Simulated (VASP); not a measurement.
```xyz
20
Lattice="3.2861 0.0000 0.0000 0.0000 4.6473 0.0000 0.0000 0.0000 31.4541" Properties=species:S:1:pos:R:3 pbc="T T T"
Hf     0.0000     0.0000     8.3333
Hf     1.6431     2.3236     9.9763
Hf     0.0000     0.0000    11.6194
Hf     1.6431     2.3236    13.2625
Hf     0.0000     0.0000    14.9056
Hf     1.6431     2.3236    16.5486
Hf     0.0000     0.0000    18.1917
Hf     1.6431     2.3236    19.8347
Hf     0.0000     0.0000    21.4778
Hf     1.6431     2.3236    23.1208
C      1.6431     0.0000     9.9763
C      0.0000     2.3236     8.3333
C      1.6431     0.0000    13.2625
C      0.0000     2.3236    11.6194
C      1.6431     0.0000    16.5486
C      0.0000     2.3236    14.9056
C      1.6431     0.0000    19.8347
C      0.0000     2.3236    18.1917
C      1.6431     0.0000    23.1208
C      0.0000     2.3236    21.4778
```

These are PBE GGA, VASP's PBE PAW potentials (set 64) (plane waves; VASP) values and carry that method's errors. Settings: PREC = Normal, LREAL = Auto, EDIFF = 1E-5, 450 eV cut-off, 8×6×1 Γ-centred mesh, first-order Methfessel-Paxton smearing of 0.10 eV, potentials Hf_pv C.

### Question
The ions are relaxed. What does this cell relax into?

### Answer

```xyz
20
Lattice="3.2861 0.0000 0.0000 0.0000 4.6473 0.0000 0.0000 0.0000 31.4541" Properties=species:S:1:pos:R:3 pbc="T T T"
Hf     0.0000     0.0000     8.4800
Hf     1.6431     2.3236     9.9494
Hf     0.0000     0.0000    11.6728
Hf     1.6431     2.3236    13.2657
Hf     0.0000     0.0000    14.9177
Hf     1.6431     2.3236    16.5364
Hf     0.0000     0.0000    18.1884
Hf     1.6431     2.3236    19.7813
Hf     0.0000     0.0000    21.5048
Hf     1.6431     2.3236    22.9742
C      1.6431     0.0000     9.9050
C      0.0000     2.3236     8.3945
C      1.6431     0.0000    13.2438
C      0.0000     2.3236    11.6194
C      1.6431     0.0000    16.5448
C      0.0000     2.3236    14.9093
C      1.6431     0.0000    19.8348
C      0.0000     2.3236    18.2103
C      1.6431     0.0000    23.0596
C      0.0000     2.3236    21.5491
```

### Question
How much energy does the relaxation gain?

### Answer
The energy (σ→0) changes by -27.9 meV/atom, in 13 ionic steps.

The cell is a thin slab with vacuum, built from HfC (rock salt): (110) face.
